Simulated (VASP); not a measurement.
# LaCr2Si2C: structure and properties in VASP, part 10 of 14

Aim: relax LaCr2Si2C, then compute properties on the relaxed cell. The start is a computed cell from the Materials Project.

VASP 6.6.1, plane waves and PAW; the level of theory is named at each step.

Still holding for the runs below: The magnetic order is the lowest of the few collinear ones that converged above; longer or canted patterns were not tried. The k-mesh is coarse for a metal. A U on the itinerant d states of such a compound is hard to justify; it moves the bands at the Fermi level and favours large moments.

So far, largest spin moment in the PAW sphere (μB): step 2 (magnetic order: ferromagnetic) 2.59; step 3 (magnetic order: antiferromagnetic within the cell) 2.77; step 4 (magnetic order: antiferromagnetic, q = (0, 0, 1/2)) 2.41; step 5 (magnetic order: antiferromagnetic, q = (1/2, 1/2, 1/2)) 2.68; step 8 (relaxing cell and atoms (rev-vdW-DF2 + U)) 2.75.

### Step 11. Band structure (rev-vdW-DF2 + U)

Level of this step: rev-vdW-DF2, DFT+U (Cr d 4 eV), spin-polarised from a ferromagnetic start; plane waves and PAW (La, Cr_pv, Si, C) (VASP).

The mesh alone shows little of the dispersion and can miss band extrema, so KPOINTS_OPT adds a path through the symmetry points after the self-consistent cycle.

The input, INCAR:

```
SYSTEM = LaCr2Si2C
PREC = Accurate
ENCUT = 520
EDIFF = 1E-06
NELM = 150
ISMEAR = 0
SIGMA = 0.05
LREAL = .FALSE.
ALGO = Normal
GGA = MK
AGGAC = 0
LUSE_VDW = .TRUE.
PARAM1 = 0.1234
PARAM2 = 0.711357
ZAB_VDW = -1.8867
LASPH = .TRUE.
NBANDS = 45
ISPIN = 2
MAGMOM = -0.036 2.756 2.756 -0.151 -0.151 -0.354
LDAU = .TRUE.
LDAUTYPE = 2
LDAUL = -1 2 -1 -1
LDAUU = 0 4 0 0
LDAUJ = 0 0 0 0
LDAUPRINT = 1
LMAXMIX = 6
AMIX = 0.2
BMIX = 1E-04
AMIX_MAG = 0.8
BMIX_MAG = 1E-04
LORBIT = 11
LWAVE = .FALSE.
LCHARG = .FALSE.
KPAR = 8
```

The input, POSCAR:

```
LaCr2Si2C
1.0
    4.1032109156      0.0000000000      0.0000000000
    0.0000000000      4.1032109156      0.0000000000
    0.0000000000      0.0000000000      5.6084461137
La Cr Si C
1 2 2 1
Direct
    0.0000000000      0.0000000000      0.0000000000
    0.0000000000      0.5000000000      0.5000000000
    0.5000000000      0.0000000000      0.5000000000
    0.5000000000      0.5000000000      0.7872373499
    0.5000000000      0.5000000000      0.2127626501
    0.0000000000      0.0000000000      0.5000000000
```

The input, KPOINTS:

```
Automatic mesh
0
Gamma
6 6 4
0 0 0
```

The input, KPOINTS_OPT:

```
Line mode
16
Line-mode
Reciprocal
  0.00000000   0.00000000   0.00000000 GAMMA
  0.00000000   0.50000000   0.00000000 X

  0.00000000   0.50000000   0.00000000 X
  0.50000000   0.50000000   0.00000000 M

  0.50000000   0.50000000   0.00000000 M
  0.00000000   0.00000000   0.00000000 GAMMA

  0.00000000   0.00000000   0.00000000 GAMMA
  0.00000000   0.00000000   0.50000000 Z

  0.00000000   0.00000000   0.50000000 Z
  0.00000000   0.50000000   0.50000000 R

  0.00000000   0.50000000   0.50000000 R
  0.50000000   0.50000000   0.50000000 A

  0.50000000   0.50000000   0.50000000 A
  0.00000000   0.00000000   0.50000000 Z

  0.00000000   0.50000000   0.00000000 X
  0.00000000   0.50000000   0.50000000 R

  0.50000000   0.50000000   0.00000000 M
  0.50000000   0.50000000   0.50000000 A
```

The projector-augmented-wave data sets are La, Cr_pv, Si and C (PBE family, release 64).

The run is started by

```console
$ mpirun -np 8 vasp_std
```

Output:

```text
[... set-up lines as in an earlier step ...]
 entering main loop
       N       E                     dE             d eps       ncg     rms          rms(c)
DAV:   1     0.449733805270E+03    0.44973E+03   -0.20899E+04  6796   0.140E+03
DAV:   2     0.206694137318E+02   -0.42906E+03   -0.37908E+03  5460   0.334E+02
DAV:   3    -0.328848335468E+02   -0.53554E+02   -0.48784E+02  5990   0.114E+02
DAV:   4    -0.369932864370E+02   -0.41085E+01   -0.39656E+01  8648   0.296E+01
DAV:   5    -0.372454944995E+02   -0.25221E+00   -0.25112E+00  8064   0.606E+00    0.319E+01
DAV:   6    -0.339379730308E+02    0.33075E+01   -0.46636E+01  8552   0.477E+01    0.242E+01
DAV:   7    -0.281711379793E+02    0.57668E+01   -0.28292E+01  7830   0.307E+01    0.990E+00
DAV:   8    -0.285950828040E+02   -0.42394E+00   -0.21580E+00  8084   0.688E+00    0.675E+00
DAV:   9    -0.290040656617E+02   -0.40898E+00   -0.54534E-01  8547   0.400E+00    0.402E+00
DAV:  10    -0.290281998694E+02   -0.24134E-01   -0.30674E-01  8279   0.253E+00    0.280E+00
DAV:  11    -0.290673973119E+02   -0.39197E-01   -0.98528E-02  7888   0.176E+00    0.101E+00
DAV:  12    -0.290751262470E+02   -0.77289E-02   -0.23704E-02  8787   0.756E-01    0.480E-01
DAV:  13    -0.290767213389E+02   -0.15951E-02   -0.56994E-03  8063   0.473E-01    0.333E-01
DAV:  14    -0.290785097021E+02   -0.17884E-02   -0.32858E-03  8700   0.289E-01    0.210E-01
DAV:  15    -0.290797696238E+02   -0.12599E-02   -0.12203E-03  7989   0.147E-01    0.136E-01
DAV:  16    -0.290801863480E+02   -0.41672E-03   -0.47023E-04  8717   0.798E-02    0.969E-02
DAV:  17    -0.290803676262E+02   -0.18128E-03   -0.13572E-04  8080   0.578E-02    0.532E-02
DAV:  18    -0.290804387307E+02   -0.71104E-04   -0.10363E-04  8630   0.494E-02    0.172E-02
DAV:  19    -0.290804442362E+02   -0.55055E-05   -0.26902E-05  7917   0.210E-02    0.139E-02
DAV:  20    -0.290804438325E+02    0.40363E-06   -0.24508E-06  6583   0.883E-03
   1 F= -.29080444E+02 E0= -.29079300E+02  d E =-.228743E-02  mag=     4.6606
 Start KPOINTS_OPT (optional k-point list driver)
k-point batch [1-30\144]
       N       E                     dE             ncg
DAV:   1     0.369013743834E+04   -0.23670E+05     6994
DAV:   2    -0.917388223435E+04   -0.12864E+05     5508
DAV:   3    -0.105594291209E+05   -0.13855E+04     6061
DAV:   4    -0.106587872161E+05   -0.99358E+02     8984
DAV:   5    -0.106632817864E+05   -0.44946E+01     8034
DAV:   6    -0.106634888828E+05   -0.20710E+00     9201
DAV:   7    -0.106634970779E+05   -0.81951E-02     8022
DAV:   8    -0.106634973577E+05   -0.27984E-03     8884
DAV:   9    -0.106634973799E+05   -0.22219E-04     6601
DAV:  10    -0.106634973808E+05   -0.89235E-06     5253
[...]
k-point batch [121-144\144]
       N       E                     dE             ncg
DAV:   1     0.978343959096E+04   -0.33117E+05     5536
DAV:   2    -0.483546417501E+03   -0.10267E+05     4426
DAV:   3    -0.157796969538E+04   -0.10944E+04     4900
DAV:   4    -0.164660055333E+04   -0.68631E+02     6931
DAV:   5    -0.164973868475E+04   -0.31381E+01     6865
DAV:   6    -0.164987861831E+04   -0.13993E+00     7019
DAV:   7    -0.164988297823E+04   -0.43599E-02     6829
DAV:   8    -0.164988311377E+04   -0.13553E-03     6778
DAV:   9    -0.164988312037E+04   -0.66042E-05     5297
DAV:  10    -0.164988312084E+04   -0.46456E-06     3846
```

Wall time 6.4 min (8 MPI ranks of AMD EPYC 7R43, shared host); peak memory 5 GiB.

Parts of OUTCAR (step 11):

```text
   k-points           NKPTS =     30   k-points in BZ     NKDIM =     30   number of bands    NBANDS=     45

   NELECT =      47.0000    total number of electrons

atom =   2  type =  2  l = 2

 onsite density matrix

spin component  1

  0.4320 -0.0000  0.0000  0.0000  0.0000
 -0.0000  0.8000 -0.0000 -0.0000  0.0000
  0.0000 -0.0000  0.7492 -0.0000 -0.1033
  0.0000 -0.0000 -0.0000  0.7843  0.0000
  0.0000  0.0000 -0.1033  0.0000  0.7024

spin component  2

  0.1409 -0.0000 -0.0000  0.0000 -0.0000
 -0.0000  0.0769  0.0000  0.0000  0.0000
 -0.0000  0.0000  0.1211  0.0000  0.1125
  0.0000  0.0000  0.0000  0.1520  0.0000
 -0.0000  0.0000  0.1125  0.0000  0.2392

 occupancies and eigenvectors

  o =  0.0531  v =  0.0000  0.0000  0.0000  0.0000  0.0000  0.0000  0.0000  0.8558  0.0000 -0.5174      0.0000  0.0000  0.0000  0.0000  0.0000  0.0000  0.0000  0.0000  0.0000  0.0000
  o =  0.0769  v =  0.0000  0.0000  0.0000  0.0000  0.0000  0.0000 -1.0000 -0.0000  0.0000  0.0000      0.0000  0.0000  0.0000  0.0000  0.0000  0.0000  0.0000  0.0000  0.0000  0.0000
  o =  0.1409  v =  0.0000  0.0000  0.0000  0.0000  0.0000  1.0000  0.0000  0.0000  0.0000  0.0000      0.0000  0.0000  0.0000  0.0000  0.0000  0.0000  0.0000  0.0000  0.0000  0.0000
  o =  0.1520  v =  0.0000  0.0000  0.0000  0.0000  0.0000  0.0000  0.0000 -0.0000  1.0000  0.0000      0.0000  0.0000  0.0000  0.0000  0.0000  0.0000  0.0000  0.0000  0.0000  0.0000
  o =  0.3072  v =  0.0000  0.0000  0.0000  0.0000  0.0000  0.0000  0.0000  0.5174 -0.0000  0.8558      0.0000  0.0000  0.0000  0.0000  0.0000  0.0000  0.0000  0.0000  0.0000  0.0000
  o =  0.4320  v =  1.0000  0.0000  0.0000  0.0000  0.0000  0.0000  0.0000  0.0000  0.0000  0.0000      0.0000  0.0000  0.0000  0.0000  0.0000  0.0000  0.0000  0.0000  0.0000  0.0000
  o =  0.6199  v =  0.0000 -0.0000  0.6241  0.0000  0.7813  0.0000  0.0000  0.0000  0.0000  0.0000      0.0000  0.0000  0.0000  0.0000  0.0000  0.0000  0.0000  0.0000  0.0000  0.0000
  o =  0.7843  v =  0.0000 -0.0000 -0.0000  1.0000  0.0000  0.0000  0.0000  0.0000  0.0000  0.0000      0.0000  0.0000  0.0000  0.0000  0.0000  0.0000  0.0000  0.0000  0.0000  0.0000
  o =  0.8000  v =  0.0000  1.0000  0.0000  0.0000 -0.0000  0.0000  0.0000  0.0000  0.0000  0.0000      0.0000  0.0000  0.0000  0.0000  0.0000  0.0000  0.0000  0.0000  0.0000  0.0000
  o =  0.8317  v =  0.0000  0.0000 -0.7813 -0.0000  0.6241  0.0000  0.0000  0.0000  0.0000  0.0000      0.0000  0.0000  0.0000  0.0000  0.0000  0.0000  0.0000  0.0000  0.0000  0.0000

atom =   3  type =  2  l = 2

 onsite density matrix

spin component  1

  0.4320  0.0000 -0.0000 -0.0000  0.0000
  0.0000  0.7843 -0.0000  0.0000 -0.0000
 -0.0000 -0.0000  0.7492  0.0000  0.1033
 -0.0000  0.0000  0.0000  0.8000 -0.0000
  0.0000 -0.0000  0.1033 -0.0000  0.7024

spin component  2

  0.1409  0.0000  0.0000  0.0000 -0.0000
  0.0000  0.1520  0.0000  0.0000  0.0000
  0.0000  0.0000  0.1211 -0.0000 -0.1125
  0.0000  0.0000 -0.0000  0.0769  0.0000
 -0.0000  0.0000 -0.1125  0.0000  0.2392

 occupancies and eigenvectors

  o =  0.0531  v =  0.0000  0.0000  0.0000  0.0000  0.0000  0.0000 -0.0000  0.8558 -0.0000  0.5174      0.0000  0.0000  0.0000  0.0000  0.0000  0.0000  0.0000  0.0000  0.0000  0.0000
  o =  0.0769  v =  0.0000  0.0000  0.0000  0.0000  0.0000  0.0000  0.0000 -0.0000 -1.0000 -0.0000      0.0000  0.0000  0.0000  0.0000  0.0000  0.0000  0.0000  0.0000  0.0000  0.0000
  o =  0.1409  v =  0.0000  0.0000  0.0000  0.0000  0.0000  1.0000  0.0000  0.0000  0.0000  0.0000      0.0000  0.0000  0.0000  0.0000  0.0000  0.0000  0.0000  0.0000  0.0000  0.0000
  o =  0.1520  v =  0.0000  0.0000  0.0000  0.0000  0.0000  0.0000 -1.0000 -0.0000 -0.0000 -0.0000      0.0000  0.0000  0.0000  0.0000  0.0000  0.0000  0.0000  0.0000  0.0000  0.0000
  o =  0.3072  v =  0.0000  0.0000  0.0000  0.0000  0.0000  0.0000  0.0000  0.5174 -0.0000 -0.8558      0.0000  0.0000  0.0000  0.0000  0.0000  0.0000  0.0000  0.0000  0.0000  0.0000
  o =  0.4320  v =  1.0000  0.0000  0.0000  0.0000  0.0000  0.0000  0.0000  0.0000  0.0000  0.0000      0.0000  0.0000  0.0000  0.0000  0.0000  0.0000  0.0000  0.0000  0.0000  0.0000
  o =  0.6199  v =  0.0000 -0.0000 -0.6241 -0.0000  0.7813  0.0000  0.0000  0.0000  0.0000  0.0000      0.0000  0.0000  0.0000  0.0000  0.0000  0.0000  0.0000  0.0000  0.0000  0.0000
  o =  0.7843  v =  0.0000 -1.0000  0.0000 -0.0000  0.0000  0.0000  0.0000  0.0000  0.0000  0.0000      0.0000  0.0000  0.0000  0.0000  0.0000  0.0000  0.0000  0.0000  0.0000  0.0000
  o =  0.8000  v =  0.0000  0.0000  0.0000 -1.0000  0.0000  0.0000  0.0000  0.0000  0.0000  0.0000      0.0000  0.0000  0.0000  0.0000  0.0000  0.0000  0.0000  0.0000  0.0000  0.0000
  o =  0.8317  v =  0.0000 -0.0000 -0.7813 -0.0000 -0.6241  0.0000  0.0000  0.0000  0.0000  0.0000      0.0000  0.0000  0.0000  0.0000  0.0000  0.0000  0.0000  0.0000  0.0000  0.0000

 E-fermi :   9.1704

 spin component 1
 k-point     1 :       0.0000    0.0000    0.0000
  band No.  band energies     occupation
    ...
     21       6.6560      1.00000
     22       6.8964      1.00000
     23       6.8964      1.00000
     24       7.5321      1.00000
     25       8.7745      1.00000
     26       9.4349      0.00000
     27       9.4349      0.00000
     28       9.4531      0.00000
     29       9.5485      0.00000
     30      11.2836      0.00000
    ...

 k-point     2 :       0.1667    0.0000    0.0000
  band No.  band energies     occupation
    ...
     22       6.7848      1.00000
     23       6.9198      1.00000
     24       7.0964      1.00000
     25       8.9817      1.00000
     26       9.1426      0.78428
     27       9.2311      0.04303
     28       9.7808      0.00000
     29       9.8924      0.00000
     30      10.2838      0.00000
     31      11.3046      0.00000
    ...

Total vdW correction in eV:      6.0069011

  Total        0.0290032      0.0290032      0.0132421      0.0000000     -0.0000000      0.0000000
  in kB        0.4921154      0.4921154      0.2246863      0.0000000     -0.0000000      0.0000000
  external PRESSURE =       0.4029724 kB  Pullay stress =       0.0000000 kB

 POSITION                                       TOTAL-FORCE (eV/Angst)
 -----------------------------------------------------------------------------------
      0.00000      0.00000      0.00000         0.000000      0.000000      0.000000
      0.00000      2.05161      2.80422         0.000000      0.000000      0.000000
      2.05161      0.00000      2.80422         0.000000      0.000000      0.000000
      2.05161      2.05161      4.41518        -0.000000     -0.000000      0.001036
      2.05161      2.05161      1.19327         0.000000      0.000000     -0.001036
      0.00000      0.00000      2.80422         0.000000      0.000000      0.000000
 -----------------------------------------------------------------------------------
    total drift:                                0.000000      0.000000     -0.000000

  FREE ENERGIE OF THE ION-ELECTRON SYSTEM (eV)
  ---------------------------------------------------
  free  energy   TOTEN  =       -29.0804438325 eV

  energy  without entropy=      -29.0781564029  energy(sigma->0) =      -29.07930012

Total vdW correction in eV:      6.0068435

[... 8 parts as in an earlier step ...]

[... 14 further parts left out ...]
```

Spin-orbit coupling is off here; with elements this heavy it splits and shifts levels by tenths of an eV or more.

This step gave:

```
SCF cycles : 20
bands      : 45
pressure   : 0.04030 GPa
```

Spin up. Electronic bands along the path, in eV, zero at the Fermi level; # counts the bands kept:

```
          point    #12    #13    #14    #15    #16   #17   #18   #19
              Γ  -2.27  -1.64  -0.40   0.26   0.26  0.28  0.38  2.11
0.47 of the way  -2.29  -2.15  -0.42  -0.07   0.21  0.76  0.77  1.07
              X  -2.33  -1.57  -0.85  -0.41  -0.33  1.15  1.24  2.18
0.47 of the way  -2.42  -1.62  -1.13  -0.24  -0.16  0.97  1.34  1.36
              M  -2.29  -2.06  -2.03  -0.22   0.25  0.25  1.68  1.99
0.47 of the way  -2.38  -2.15  -0.78  -0.40   0.21  0.75  1.55  1.64
              Γ  -2.27  -1.64  -0.40   0.26   0.26  0.28  0.38  2.11
0.47 of the way  -2.26  -1.61  -0.38  -0.15   0.38  0.48  0.48  1.97
              Z  -2.28  -1.50  -0.77   0.38   0.73  0.90  0.90  0.95
0.47 of the way  -2.23  -1.80  -1.07  -0.04   0.56  0.68  1.25  1.50
              R  -2.76  -2.37  -0.62  -0.10   0.61  1.05  1.36  1.43
0.47 of the way  -2.71  -2.16  -1.13   0.28   0.29  0.33  1.66  1.67
              A  -2.04  -1.72  -1.72   0.28   0.28  0.93  1.57  2.44
0.53 of the way  -2.20  -2.16  -0.93  -0.50   0.39  0.46  1.60  1.73
              Z  -2.28  -1.50  -0.77   0.38   0.73  0.90  0.90  0.95
      jump to X  -2.33  -1.57  -0.85  -0.41  -0.33  1.15  1.24  2.18
0.47 of the way  -2.63  -1.64  -0.89  -0.78   0.09  1.15  1.23  1.85
              R  -2.76  -2.37  -0.62  -0.10   0.61  1.05  1.36  1.43
      jump to M  -2.29  -2.06  -2.03  -0.22   0.25  0.25  1.68  1.99
0.47 of the way  -2.03  -1.98  -1.98   0.26   0.26  0.36  1.29  2.18
              A  -2.04  -1.72  -1.72   0.28   0.28  0.93  1.57  2.44
```

Of the projections kept (La, Cr, Si, C), the largest for each band there; the rest of the weight can lie on other orbitals:

```
point      #12      #13      #14      #15      #16      #17      #18      #19
    Γ  Cr 0.99  Cr 0.98   C 0.63  Si 0.37  Si 0.37  Cr 0.63  Cr 1.00  La 0.41
    X  Cr 0.92  Cr 0.88  Cr 0.72  Cr 0.79  Cr 0.60  La 0.42  Cr 0.71  La 0.78
    M  La 0.40  Cr 1.00  Cr 1.00  Cr 0.70  Cr 0.91  Cr 0.91  La 0.36  La 0.61
    Γ  Cr 0.99  Cr 0.98   C 0.63  Si 0.37  Si 0.37  Cr 0.63  Cr 1.00  La 0.41
    Z  Cr 0.98  Cr 1.00  La 0.91  Cr 1.00  Si 0.63  La 0.42  La 0.42  Cr 0.69
    R  Cr 0.98  Cr 0.91  Cr 0.53  Cr 0.65  Cr 0.55  Cr 0.75  Cr 0.42  Cr 0.60
```

Spin down. The electronic bands at the labelled points (eV, zero at the Fermi level; # counts the bands kept):

```
          point     #7     #8     #9    #10    #11   #12   #13   #14
              Γ  -1.57  -1.21  -1.09  -0.28   0.02  0.02  0.88  2.10
0.47 of the way  -2.12  -1.60  -1.26  -0.19   0.21  0.81  1.54  1.74
              X  -2.66  -2.55  -0.60   0.33   0.73  0.84  1.09  1.19
0.47 of the way  -2.68  -2.24  -1.45  -1.28   0.92  1.18  1.87  2.25
              M  -2.28  -2.28  -2.18  -2.18   1.27  1.27  2.47  2.47
0.47 of the way  -2.43  -1.96  -1.84  -0.49   0.74  1.35  1.84  2.15
              Γ  -1.57  -1.21  -1.09  -0.28   0.02  0.02  0.88  2.10
0.47 of the way  -1.56  -1.56  -1.01  -0.26   0.42  0.42  1.21  1.58
              Z  -1.56  -0.66  -0.53  -0.22   0.31  0.94  1.30  1.30
0.47 of the way  -1.98  -0.85  -0.65  -0.62  -0.53  0.70  1.46  1.97
              R  -2.47  -2.19  -1.54  -0.97  -0.74  1.70  2.11  2.12
0.47 of the way  -2.17  -1.89  -1.73  -1.66   0.04  1.61  1.94  2.17
              A  -2.15  -1.89  -1.73  -1.73   1.22  1.22  1.51  2.47
0.53 of the way  -1.93  -1.43  -1.20  -1.13  -0.37  1.02  1.83  1.98
              Z  -1.56  -0.66  -0.53  -0.22   0.31  0.94  1.30  1.30
      jump to X  -2.66  -2.55  -0.60   0.33   0.73  0.84  1.09  1.19
0.47 of the way  -2.84  -2.52  -0.97  -0.78   0.55  1.11  1.44  1.77
              R  -2.47  -2.19  -1.54  -0.97  -0.74  1.70  2.11  2.12
      jump to M  -2.28  -2.28  -2.18  -2.18   1.27  1.27  2.47  2.47
0.47 of the way  -2.21  -2.21  -1.97  -1.97   1.24  1.24  2.18  2.48
              A  -2.15  -1.89  -1.73  -1.73   1.22  1.22  1.51  2.47
```

Of the projections kept (La, Cr, Si, C), the largest for each band there; the rest of the weight can lie on other orbitals:

```
point       #7       #8       #9      #10      #11      #12      #13      #14
    Γ  Cr 0.55  La 0.63   C 0.70  Cr 0.97  Si 0.41  Si 0.41  Cr 0.85  Cr 0.97
    X   C 0.43  Si 0.49  Cr 0.59  La 0.38  Cr 0.64  Cr 0.77  Cr 0.87  Cr 0.72
    M  Si 0.42  Si 0.42  Cr 0.55  Cr 0.55  Cr 0.90  Cr 0.90  La 0.81  La 0.81
    Γ  Cr 0.55  La 0.63   C 0.70  Cr 0.97  Si 0.41  Si 0.41  Cr 0.85  Cr 0.97
    Z  Cr 0.47  La 0.93  Cr 0.64  Cr 0.98  Si 0.67  Cr 0.74   C 0.40   C 0.40
    R  Si 0.47  Cr 0.56  Si 0.57  Cr 0.62  Cr 0.53  Cr 0.71  Cr 0.83  Cr 0.67
```

There is no gap at this level.

(Continued in part 11 of 14.)

[Lines on the potential files, build, host, timing and source positions are cut from VASP's logs without a mark.]

[Logs are printed without paths, hosts, clocks, repeated set-up lines and the standing remarks that a program may print on its own settings, such as how far it seeks lower states.]

[Hosts, paths, dates, database ids (printed as entryN), source tags and the programs' standing remarks are cut or masked in the printed files.]

[A measured line is paired with the nearest computed mode of its activity, which favours agreement.]

[In band tables of VASP the shares of atoms and orbitals are scaled to a sum of 1 inside the atoms' spheres.]
